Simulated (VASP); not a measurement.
# Honeycomb SnS bilayer, AA': relaxation and electronic structure

How does honeycomb SnS bilayer, AA' behave as a surface?

Calculated with VASP 6.6.1; PBEsol with D3(BJ); plane waves and PAW (S, Sn).

**1. The structure**

The cell holds 4 atoms: 2 S and 2 Sn. Its edges and angles: a = 3.750 Å, b = 3.750 Å, c = 23.920 Å, α = 90.0°, β = 90.0°, γ = 120.0°. Vacuum lies along c.

As a file:

```
S Sn
1.0
     3.75000    0.00000    0.00000
    -1.87500    3.24760    0.00000
     0.00000    0.00000   23.92000
S Sn
2 2
Direct
  0.66667 0.33333 0.37625
  0.33333 0.66667 0.56271
  0.33333 0.66667 0.43729
  0.66667 0.33333 0.62375
```

**2. Surface relaxation**

The sheet's cell relaxes in its plane with the atoms, while the vacuum is kept.

INCAR reads:

```
SYSTEM = SnS
PREC = Normal
ENCUT = 400
EDIFF = 1E-05
NELM = 120
ISMEAR = -1
SIGMA = 0.05
LREAL = .FALSE.
ALGO = Fast
GGA = PS
IVDW = 12
NBANDS = 16
LORBIT = 11
LWAVE = .FALSE.
LCHARG = .FALSE.
KPAR = 2
IBRION = 2
NSW = 40
ISIF = 3
EDIFFG = -0.02
POTIM = 0.4
IDIPOL = 3
LDIPOL = .TRUE.
DIPOL = 0.5 0.5 0.5
LATTICE_CONSTRAINTS = .TRUE. .TRUE. .FALSE.
```

POSCAR reads:

```
SnS
1.0
    3.7500000000      0.0000000000      0.0000000000
   -1.8750000000      3.2475952642      0.0000000000
    0.0000000000      0.0000000000     23.9200000000
S Sn
2 2
Direct
    0.6666666667      0.3333333333      0.3762541806
    0.3333333333      0.6666666667      0.5627090301
    0.3333333333      0.6666666667      0.4372909699
    0.6666666667      0.3333333333      0.6237458194
```

KPOINTS reads:

```
Automatic mesh
0
Gamma
12 12 1
0 0 0
```

PAW data sets: S and Sn (PBE family, release 64).

On the command line:

```sh
$ mpirun -np 2 vasp_std
```

The log of the run:

```text
[banner, memory and clock lines left out]
running    2 mpi-ranks, on    1 nodes
[...]
|                                                                             |
|               ----> ADVICE to this user running VASP <----                  |
|                                                                             |
|     You enforced a specific xc type in the INCAR file but a different       |
|     [... a line on the potential file left out ...]
|     I HOPE YOU KNOW WHAT YOU ARE DOING!                                     |
|                                                                             |

 LDA part: xc-table for (Slater+PW92), standard interpolation
 POSCAR, INCAR and KPOINTS ok, starting setup
[...]
entering main loop
       N       E                     dE             d eps       ncg     rms          rms(c)
DAV:   1     0.122248849295E+03    0.12225E+03   -0.57423E+03   608   0.730E+02
DAV:   2    -0.140730483728E+01   -0.12366E+03   -0.11864E+03   896   0.144E+02
DAV:   3    -0.185029719572E+02   -0.17096E+02   -0.16901E+02   856   0.622E+01
DAV:   4    -0.189557510434E+02   -0.45278E+00   -0.45214E+00   824   0.126E+01
[...]
RMM:  15    -0.181707583881E+02   -0.18392E-04   -0.10757E-05   437   0.166E-02    0.131E-02
RMM:  16    -0.181707842845E+02   -0.25896E-04   -0.85807E-06   431   0.124E-02    0.707E-03
RMM:  17    -0.181707898684E+02   -0.55840E-05   -0.34395E-06   388   0.771E-03
   1 F= -.18959647E+02 E0= -.18959534E+02  d E =-.189596E+02
[... from here on, the cycles between the ionic steps are left out ...]
   2 F= -.19004584E+02 E0= -.19004527E+02  d E =-.449372E-01
   4 F= -.19031581E+02 E0= -.19031539E+02  d E =-.250138E-01
   7 F= -.19088941E+02 E0= -.19088914E+02  d E =-.823739E-01
  10 F= -.19152604E+02 E0= -.19152603E+02  d E =-.229582E-01
  13 F= -.19159532E+02 E0= -.19159532E+02  d E =-.298863E-01
  16 F= -.19167077E+02 E0= -.19167076E+02  d E =-.299955E-02
  19 F= -.19170085E+02 E0= -.19170084E+02  d E =-.927891E-03
  22 F= -.19172053E+02 E0= -.19172053E+02  d E =-.164663E-02
  25 F= -.19172086E+02 E0= -.19172085E+02  d E =-.167956E-02
  28 F= -.19172473E+02 E0= -.19172473E+02  d E =-.340375E-03
  31 F= -.19172672E+02 E0= -.19172671E+02  d E =-.200932E-03
  34 F= -.19172815E+02 E0= -.19172814E+02  d E =-.151286E-03
  37 F= -.19172995E+02 E0= -.19172995E+02  d E =-.138867E-03
  39 F= -.19173087E+02 E0= -.19173086E+02  d E =-.915450E-04
  40 F= -.19173113E+02 E0= -.19173112E+02  d E =-.117403E-03
[...]
opt :   2.3750  next Energy=   -19.173143 (dE=-0.147E-03)
```

It took 6.5 min on 2 MPI ranks of Intel Xeon Platinum 8488C (Sapphire Rapids), shared host; peak memory 0.49 GiB.

Lines that name or quote the potential files are left out of all logs, and their timing lines are given in words.

From OUTCAR (step 2):

```text
 Edisp (eV)   -0.77605

 dipolmoment           0.000000      0.000000     -0.105578 electrons x Angstroem

 k-point     1 :       0.0000    0.0000    0.0000
  band No.  band energies     occupation
    ...
      6      -3.3560      2.00000
      7      -3.3560      2.00000
      8      -2.6100      2.00000
      9      -2.6100      2.00000
     10      -2.4371      2.00000
     11       0.0294      0.00000
     12       1.0952      0.00000
     13       2.3689      0.00000
     14       2.8730      0.00000
     15       2.8730      0.00000
    ...

 Edisp (eV)   -0.77699

  Total      -0.08707    -0.08707    -0.00217     0.00000     0.00000     0.00000
  in kB      -0.51302    -0.51302    -0.01281     0.00000     0.00000     0.00000
  external pressure =       -0.35 kB  Pullay stress =        0.00 kB

 POSITION                                       TOTAL-FORCE (eV/Angst)
 -----------------------------------------------------------------------------------
      1.81153      1.04589      8.66675         0.000000     -0.000000     -0.009803
     -0.00000      2.09177     13.75317        -0.000000      0.000000      0.042909
     -0.00000      2.09177     10.16222        -0.000000      0.000000     -0.010131
      1.81153      1.04589     15.25786        -0.000000      0.000000     -0.022975
 -----------------------------------------------------------------------------------
    total drift:                                0.000004      0.000007      0.005665

  FREE ENERGIE OF THE ION-ELECTRON SYSTEM (eV)
  ---------------------------------------------------
  free  energy   TOTEN  =       -19.1731127176 eV

  energy  without entropy=      -19.1731116872  energy(sigma->0) =      -19.17311220

 vacuum level on the upper side and lower side of the slab         2.518         4.223

[... 19 further parts left out ...]
[key lines of the parts left out:]
E-fermi :  -1.4765
```

CONTCAR:

```
SnS
   1.00000000000000
     3.6230604329671583    0.0000000000000000    0.0000000000000000
    -1.8115302164835791    3.1376623744032557    0.0000000000000000
     0.0000000000000000    0.0000000000000000   23.9200000000000017
  S               Sn
     2     2
Direct
     0.6666666667000030    0.3333333332999970    0.3623221806270820
     0.3333333332999970    0.6666666667000030    0.5749655090153031
     0.3333333332999970    0.6666666667000030    0.4248419629444605
     0.6666666667000030    0.3333333332999970    0.6378703474131540
```

The steps of the relaxation (22 of 40):

```tsv
step	energy less that of the first step (eV)	largest force (eV/Å)	pressure (GPa)	volume (Å³)
1	0.0000	0.7779	-0.14	291.31
3	-0.0469	0.6223	0.67	281.29
5	-0.1208	0.4339	0.50	271.24
7	-0.1293	0.6154	0.43	267.12
8	-0.1567	0.3531	0.30	268.05
10	-0.1930	0.2483	0.21	271.10
12	-0.1940	0.5041	0.36	274.61
14	-0.2040	0.1256	-0.11	276.06
16	-0.2074	0.0766	-0.03	273.93
18	-0.2095	0.1471	-0.03	271.84
20	-0.2108	0.0406	0.12	270.40
21	-0.2118	0.0618	0.10	271.08
23	-0.2125	0.0961	0.03	272.19
25	-0.2124	0.0832	0.08	271.88
27	-0.2124	0.0960	-0.09	273.12
29	-0.2128	0.0384	-0.01	272.47
31	-0.2130	0.0446	0.00	271.87
33	-0.2130	0.0482	0.02	271.81
34	-0.2132	0.0445	0.02	271.35
36	-0.2133	0.0474	0.02	271.15
38	-0.2134	0.0331	0.01	271.51
40	-0.2135	0.0429	-0.03	271.92
```

```tsv
cell as run	before	after	change
a (Å)	3.750	3.623	-3.4 %
b (Å)	3.750	3.623	-3.4 %
```

The atoms that moved most (Å, along periodic axes as changes of fractional coordinates times the final cell, across vacuum about the mean position):

```tsv
atom	dx	dy	dz	length
Sn4	0.000	0.000	0.338	0.338
S1	0.000	0.000	-0.333	0.333
Sn3	0.000	0.000	-0.298	0.298
S2	0.000	0.000	0.293	0.293
```

Final coordinates:

```cif
data_structure
_symmetry_space_group_name_H-M 'P 1'
_symmetry_Int_Tables_number 1
_cell_length_a 3.6231
_cell_length_b 3.6231
_cell_length_c 23.9200
_cell_angle_alpha 90.000
_cell_angle_beta 90.000
_cell_angle_gamma 120.000
_cell_volume 271.92
loop_
_atom_site_label
_atom_site_type_symbol
_atom_site_fract_x
_atom_site_fract_y
_atom_site_fract_z
_atom_site_occupancy
S1 S 0.66667 0.33333 0.36232 1
S2 S 0.33333 0.66667 0.57497 1
Sn3 Sn 0.33333 0.66667 0.42484 1
Sn4 Sn 0.66667 0.33333 0.63787 1
```

The run used up its steps with a largest force of 0.04 eV/Å at its last finished step, so it is continued.

**3. Going on with the relaxation**

The relaxation goes on from where it stopped.

Changes to INCAR since step 2:

```diff
@@ -16,3 +16,3 @@
 KPAR = 2
-IBRION = 2
+IBRION = 1
 NSW = 40
@@ -20,3 +20,3 @@
 EDIFFG = -0.02
-POTIM = 0.4
+POTIM = 0.3
 IDIPOL = 3
```

POSCAR reads:

```
SnS
1.0
    3.6230604330      0.0000000000      0.0000000000
   -1.8115302165      3.1376623744      0.0000000000
    0.0000000000      0.0000000000     23.9200000000
S Sn
2 2
Direct
    0.6666666667      0.3333333333      0.3623221806
    0.3333333333      0.6666666667      0.5749655090
    0.3333333333      0.6666666667      0.4248419629
    0.6666666667      0.3333333333      0.6378703474
```

KPOINTS is that of step 2.

On the command line:

```sh
$ mpirun -np 2 vasp_std
```

The log of the run:

```text
[banner, memory and clock lines left out]
running    2 mpi-ranks, on    1 nodes
 distrk:  each k-point on    1 cores,    2 groups
 distr:  one band on    1 cores,    1 groups

 POSCAR found type information on POSCAR S Sn
 POSCAR found :  2 types and       4 ions
 [... a notice as in an earlier step ...]

 LDA part: xc-table for (Slater+PW92), standard interpolation
 POSCAR, INCAR and KPOINTS ok, starting setup
 FFT: planning ... GRIDC
 FFT: planning ... GRID_SOFT
 FFT: planning ... GRID
 WAVECAR not read
 entering main loop
       N       E                     dE             d eps       ncg     rms          rms(c)
DAV:   1     0.122642232141E+03    0.12264E+03   -0.57511E+03   608   0.737E+02
DAV:   2    -0.169591278355E+01   -0.12434E+03   -0.11876E+03   872   0.145E+02
DAV:   3    -0.186264876856E+02   -0.16931E+02   -0.16748E+02   816   0.632E+01
DAV:   4    -0.190998796030E+02   -0.47339E+00   -0.47228E+00   848   0.129E+01
DAV:   5    -0.191104014098E+02   -0.10522E-01   -0.10514E-01   848   0.191E+00    0.856E+00
RMM:   6    -0.184708611655E+02    0.63954E+00   -0.10174E+00   608   0.404E+00    0.593E+00
RMM:   7    -0.184006655158E+02    0.70196E-01   -0.21489E-01   608   0.227E+00    0.173E+00
RMM:   8    -0.183964479723E+02    0.42175E-02   -0.54532E-02   614   0.134E+00    0.251E-01
RMM:   9    -0.183948272957E+02    0.16207E-02   -0.97491E-03   621   0.644E-01    0.976E-02
RMM:  10    -0.183950572897E+02   -0.22999E-03   -0.29850E-03   659   0.343E-01    0.723E-02
RMM:  11    -0.183951772256E+02   -0.11994E-03   -0.77912E-04   652   0.167E-01    0.503E-02
RMM:  12    -0.183951826869E+02   -0.54613E-05   -0.25653E-04   611   0.913E-02    0.450E-02
RMM:  13    -0.183952007204E+02   -0.18034E-04   -0.53576E-05   548   0.445E-02    0.101E-02
RMM:  14    -0.183952418403E+02   -0.41120E-04   -0.20030E-05   447   0.232E-02    0.462E-03
RMM:  15    -0.183952809681E+02   -0.39128E-04   -0.18092E-05   446   0.173E-02    0.130E-02
RMM:  16    -0.183952943920E+02   -0.13424E-04   -0.44506E-06   416   0.102E-02    0.567E-03
RMM:  17    -0.183953094878E+02   -0.15096E-04   -0.51098E-06   411   0.837E-03    0.404E-03
RMM:  18    -0.183953122110E+02   -0.27232E-05   -0.83103E-07   280   0.467E-03
   1 F= -.19172298E+02 E0= -.19172297E+02  d E =-.191723E+02
 BRION: g(F)=  0.620E-04 g(S)=  0.407E-04
 bond charge predicted
       N       E                     dE             d eps       ncg     rms          rms(c)
DAV:   1    -0.183948190559E+02    0.49043E-03   -0.26223E-03   808   0.266E-01    0.447E-02
RMM:   2    -0.183947931838E+02    0.25872E-04   -0.16901E-04   608   0.740E-02    0.130E-02
RMM:   3    -0.183947918471E+02    0.13367E-05   -0.22676E-05   442   0.326E-02
   2 F= -.19172373E+02 E0= -.19172373E+02  d E =-.751318E-04
 BRION: g(F)=  0.647E-05 g(S)=  0.892E-05 retain N=  1 mean eig= 1.88
 eig:   1.878
 reached required accuracy - stopping structural energy minimisation
```

It took 32 s on 2 MPI ranks; peak memory 0.44 GiB.

Parts of OUTCAR (step 3):

```text
  LATTYP: Found a hexagonal cell.
 ALAT       =     3.6230604330
 C/A-ratio  =     6.6021531913

The static configuration has the point symmetry C_3v.

 Found     19 irreducible k-points:

   ENCUT  =  400.0 eV  29.40 Ry    5.42 a.u.   5.91  5.91 39.01*2*pi/ulx,y,z

   NELECT =      20.0000    total number of electrons

 Edisp (eV)   -0.77699

 dipolmoment           0.000000      0.000000     -0.105192 electrons x Angstroem

 E-fermi :  -1.4746

 k-point     1 :       0.0000    0.0000    0.0000
  band No.  band energies     occupation
    ...
      6      -3.3588      2.00000
      7      -3.3588      2.00000
      8      -2.6091      2.00000
      9      -2.6091      2.00000
     10      -2.4384      2.00000
     11       0.0338      0.00000
     12       1.0987      0.00000
     13       2.3724      0.00000
     14       2.8777      0.00000
     15       2.8777      0.00000
    ...

 k-point     2 :       0.0833    0.0000    0.0000
  band No.  band energies     occupation
    ...
      6      -3.6697      2.00000
      7      -3.4564      2.00000
      8      -3.1077      2.00000
      9      -2.7073      2.00000
     10      -2.3448      2.00000
     11       0.3853      0.00000
     12       1.4212      0.00000
     13       2.4013      0.00000
     14       2.5538      0.00000
     15       2.9326      0.00000
    ...

 Edisp (eV)   -0.77758

  Total      -0.02482    -0.02482     0.05138     0.00000    -0.00000     0.00000
  in kB      -0.14638    -0.14638     0.30295     0.00000    -0.00000     0.00000
  external pressure =        0.00 kB  Pullay stress =        0.00 kB

  energy-cutoff  :      400.00
  volume of cell :      271.71
      direct lattice vectors                 reciprocal lattice vectors
     3.621670317 -0.000000000  0.000000000     0.276115690  0.159415468  0.000000000
    -1.810835158  3.136458498  0.000000000     0.000000000  0.318830936  0.000000000
     0.000000000  0.000000000 23.920000000     0.000000000  0.000000000  0.041806020

 POSITION                                       TOTAL-FORCE (eV/Angst)
 -----------------------------------------------------------------------------------
      1.81084      1.04549      8.66659         0.000000      0.000000     -0.011915
     -0.00000      2.09097     13.75429        -0.000000     -0.000000      0.008138
     -0.00000      2.09097     10.16193        -0.000000     -0.000000     -0.000149
      1.81084      1.04549     15.25719         0.000000     -0.000000      0.003926
 -----------------------------------------------------------------------------------
    total drift:                                0.000004      0.000006     -0.003132

  FREE ENERGIE OF THE ION-ELECTRON SYSTEM (eV)
  ---------------------------------------------------
  free  energy   TOTEN  =       -19.1723730460 eV

  energy  without entropy=      -19.1723720626  energy(sigma->0) =      -19.17237255

 reached required accuracy - stopping structural energy minimisation

 vacuum level on the upper side and lower side of the slab         2.361         4.047

 total charge
# of ion       s       p       d       tot
------------------------------------------
    1        1.360   2.307   0.000   3.668
    2        1.364   2.301   0.000   3.666
    3        1.526   1.334   0.166   3.026
    4        1.527   1.332   0.163   3.022
--------------------------------------------------
tot          5.778   7.275   0.328  13.381

[... 3 parts as in an earlier step ...]

[... 7 further parts left out ...]
```

The gap is read on the k-mesh alone, so it is an upper bound where the band edges lie off the mesh. The PAW data sets were made with PBE, which is usual practice but a small mismatch for other functionals. The data set Sn keeps the semicore shell frozen, which is cheaper and a little less accurate. The run keeps the 6 symmetry operations of its start, so it cannot find a distortion of lower symmetry.

Little changed from the start: no atom moved by 0.005 Å and no cell edge by 0.1 %.

Numbers from this step:

| Quantity | Value |
| --- | --- |
| electronic cycles | 21 |
| electrons | 20 |
| free energy (TOTEN) | -19.17 eV |
| Fermi energy | -1.475 eV |
| labelled metallic, from the levels on this mesh | no |
| dipole moment | 0, 0, -0.1052 e·Å |
| gap on the k-mesh | 1.220 eV |
| least direct gap on the k-mesh | 1.674 eV |

The run ended after 2 ionic steps, 0.000 eV below its first step, once forces and stress met EDIFFG = -0.02.

Only the dipole across the slab is computed (IDIPOL = 3); zeros along the plane are no results.

VASP counts the dipole in electrons times Å, so a positive number points the physical dipole along −c.

(Part 1 of 3 ends here.)

[Lines on the potential files, build, host, timing and source positions are cut from VASP's logs without a mark.]

[Logs are printed without paths, hosts, clocks, repeated set-up lines and the standing remarks that a program may print on its own settings, such as how far it seeks lower states.]

[Hosts, paths, dates, database ids (printed as entryN), source tags and the programs' standing remarks are cut or masked in the printed files.]

[In band tables of VASP the shares of atoms and orbitals are scaled to a sum of 1 inside the atoms' spheres.]

[Runs that stopped without an error message from VASP are left out.]
